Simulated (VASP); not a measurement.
The input files of a VASP run:

KPOINTS:
```
Automatic mesh
0
Gamma
10 10 9
0 0 0
```

File POSCAR:
```
MoP
1
    3.2347600000     0.0000000000     0.0000000000
   -1.6173800000     2.8013840000     0.0000000000
    0.0000000000     0.0000000000     3.1822800000
Mo P
1 1
Direct
  0.0000000000   0.0000000000   0.0000000000
  0.3333330000   0.6666670000   0.5000000000
```

**INCAR**
```
SYSTEM = MoP
PREC = Accurate
ENCUT = 400
EDIFF = 1E-6
NELM = 60
ALGO = Normal
LREAL = .FALSE.
LASPH = .TRUE.
ISMEAR = 1
SIGMA = 0.1
GGA = PE
LMAXMIX = 4
LWAVE = .FALSE.
LCHARG = .FALSE.
ISIF = 2
IMIX = 1
AMIX = 1.2
BMIX = 0.0001
```

POTCAR, in this order: Mo_sv P (PBE.64 set). Program: vasp_std.

Output

**standard output**
```
...
DAV:  21    -0.201137811963E+04    0.52365E+03   -0.24583E+04  3259   0.947E+02    0.131E+03
DAV:  22    -0.252668725691E+04   -0.51531E+03   -0.35965E+04  3232   0.546E+02    0.130E+03
DAV:  23    -0.199982500271E+04    0.52686E+03   -0.24387E+04  3270   0.943E+02    0.130E+03
DAV:  24    -0.252941614817E+04   -0.52959E+03   -0.35948E+04  3250   0.545E+02    0.130E+03
DAV:  25    -0.200191438641E+04    0.52750E+03   -0.24420E+04  3257   0.942E+02    0.130E+03
DAV:  26    -0.252173507286E+04   -0.51982E+03   -0.35785E+04  3248   0.546E+02    0.130E+03
DAV:  27    -0.200102269681E+04    0.52071E+03   -0.24388E+04  3269   0.945E+02    0.130E+03
DAV:  28    -0.252980241778E+04   -0.52878E+03   -0.36012E+04  3274   0.546E+02    0.130E+03
DAV:  29    -0.200430095269E+04    0.52550E+03   -0.24487E+04  3280   0.943E+02    0.130E+03
DAV:  30    -0.252704819228E+04   -0.52275E+03   -0.35866E+04  3280   0.547E+02    0.130E+03
DAV:  31    -0.200564736782E+04    0.52140E+03   -0.24440E+04  3263   0.944E+02    0.130E+03
DAV:  32    -0.253103802927E+04   -0.52539E+03   -0.36067E+04  3271   0.546E+02    0.130E+03
DAV:  33    -0.200592154610E+04    0.52512E+03   -0.24492E+04  3277   0.944E+02    0.131E+03
DAV:  34    -0.252460208282E+04   -0.51868E+03   -0.35880E+04  3269   0.548E+02    0.132E+03
DAV:  35    -0.201355098632E+04    0.51105E+03   -0.24554E+04  3292   0.946E+02    0.132E+03
DAV:  36    -0.254447571619E+04   -0.53092E+03   -0.36160E+04  3284   0.547E+02    0.130E+03
DAV:  37    -0.200460249412E+04    0.53987E+03   -0.24448E+04  3249   0.944E+02    0.129E+03
DAV:  38    -0.252474273080E+04   -0.52014E+03   -0.35938E+04  3255   0.546E+02    0.130E+03
DAV:  39    -0.200406112181E+04    0.52068E+03   -0.24404E+04  3267   0.942E+02    0.130E+03
DAV:  40    -0.253427782080E+04   -0.53022E+03   -0.36012E+04  3270   0.544E+02    0.130E+03
DAV:  41    -0.200746767319E+04    0.52681E+03   -0.24493E+04  3262   0.944E+02    0.130E+03
DAV:  42    -0.253277262728E+04   -0.52530E+03   -0.36005E+04  3256   0.546E+02    0.131E+03
DAV:  43    -0.201300481338E+04    0.51977E+03   -0.24569E+04  3280   0.947E+02    0.131E+03
DAV:  44    -0.253289976936E+04   -0.51989E+03   -0.35944E+04  3252   0.545E+02    0.130E+03
DAV:  45    -0.200678641882E+04    0.52611E+03   -0.24458E+04  3275   0.944E+02    0.130E+03
DAV:  46    -0.252336203940E+04   -0.51658E+03   -0.35775E+04  3258   0.544E+02    0.129E+03
DAV:  47    -0.200095921275E+04    0.52240E+03   -0.24417E+04  3267   0.946E+02    0.129E+03
DAV:  48    -0.252400076141E+04   -0.52304E+03   -0.35874E+04  3235   0.545E+02    0.129E+03
DAV:  49    -0.200506224742E+04    0.51894E+03   -0.24446E+04  3295   0.944E+02    0.129E+03
DAV:  50    -0.253544425894E+04   -0.53038E+03   -0.36008E+04  3243   0.549E+02    0.130E+03
DAV:  51    -0.200441173193E+04    0.53103E+03   -0.24449E+04  3267   0.945E+02    0.130E+03
DAV:  52    -0.253510431783E+04   -0.53069E+03   -0.36028E+04  3272   0.546E+02    0.131E+03
DAV:  53    -0.201058992137E+04    0.52451E+03   -0.24544E+04  3250   0.945E+02    0.131E+03
DAV:  54    -0.252232832771E+04   -0.51174E+03   -0.35727E+04  3252   0.546E+02    0.130E+03
DAV:  55    -0.200670435515E+04    0.51562E+03   -0.24473E+04  3285   0.945E+02    0.130E+03
DAV:  56    -0.253586300353E+04   -0.52916E+03   -0.36078E+04  3274   0.548E+02    0.130E+03
DAV:  57    -0.200538950959E+04    0.53047E+03   -0.24469E+04  3264   0.945E+02    0.130E+03
DAV:  58    -0.252294497453E+04   -0.51756E+03   -0.35921E+04  3263   0.546E+02    0.130E+03
DAV:  59    -0.200353888734E+04    0.51941E+03   -0.24455E+04  3269   0.944E+02    0.131E+03
DAV:  60    -0.251962162503E+04   -0.51608E+03   -0.35850E+04  3253   0.546E+02

 -----------------------------------------------------------------------------
|                                                                             |
|           W    W    AA    RRRRR   N    N  II  N    N   GGGG   !!!           |
|           W    W   A  A   R    R  NN   N  II  NN   N  G    G  !!!           |
|           W    W  A    A  R    R  N N  N  II  N N  N  G       !!!           |
|           W WW W  AAAAAA  RRRRR   N  N N  II  N  N N  G  GGG   !            |
|           WW  WW  A    A  R   R   N   NN  II  N   NN  G    G                |
|           W    W  A    A  R    R  N    N  II  N    N   GGGG   !!!           |
|                                                                             |
|     The electronic self-consistency was not achieved in the given           |
|     number of steps (NELM). The forces and other quantities evaluated       |
|     might not be reliable so examine the results carefully. If you find     |
|     spurious results, we suggest increasing NELM, if you were close to      |
|     convergence or switching to a different ALGO or adjusting the           |
|     density mixing parameters otherwise.                                    |
|                                                                             |
 -----------------------------------------------------------------------------

   1 F= -.25196216E+04 E0= -.25196218E+04  d E =0.428177E-03
```

**OUTCAR**
```
------------------------ aborting loop EDIFF was not reached (unconverged)  ----------------------------
  FORCE on cell =-STRESS in cart. coord.  units (eV):
  Direction    XX          YY          ZZ          XY          YZ          ZX
  --------------------------------------------------------------------------------------
  Total     1058.0635645   1058.0633114   1064.1659238     -0.0000000      0.0000000     -0.0000000
  in kB    58785.3684157  58785.3543500  59124.4117877     -0.0000000      0.0000000     -0.0000000
  external PRESSURE =   58898.3781845 kB  Pullay stress =       0.0000000 kB
  volume of cell :       28.84
      direct lattice vectors                 reciprocal lattice vectors
     3.234760000  0.000000000  0.000000000     0.309141946  0.178483207  0.000000000
    -1.617380000  2.801384000  0.000000000     0.000000000  0.356966414  0.000000000
     0.000000000  0.000000000  3.182280000     0.000000000  0.000000000  0.314240105
  FREE ENERGIE OF THE ION-ELECTRON SYSTEM (eV)
  ---------------------------------------------------
  free  energy   TOTEN  =     -2519.6216250291 eV

  energy  without entropy=    -2519.6220532061  energy(sigma->0) =    -2519.62176775
```
(Selected blocks of OUTCAR.)

Task: Read the log: what went wrong, and how is it fixed?

Result: The cause: simple mixing (IMIX = 1) with AMIX above 1 overshoots. The run did not converge; its last values are not results. Against the sound run, the energy per atom (σ→0) falls by 1250.976 eV/atom; the pressure increases by 5888.51 GPa. To mend it, remove IMIX, remove AMIX, remove BMIX.

The mended run (PBE GGA, plane waves, VASP's PBE PAW potentials (set 64)) converges, and its OSZICAR ends with
```
   1 F= -.17670527E+02 E0= -.17670590E+02  d E =0.188560E-03
```

The structure comes from a computed database's MoP entry (P-6m2); how it stands against other phases isn't given here. The cell was not relaxed at this level. The electron count is odd and the run is not spin-polarised, which forces a metal.
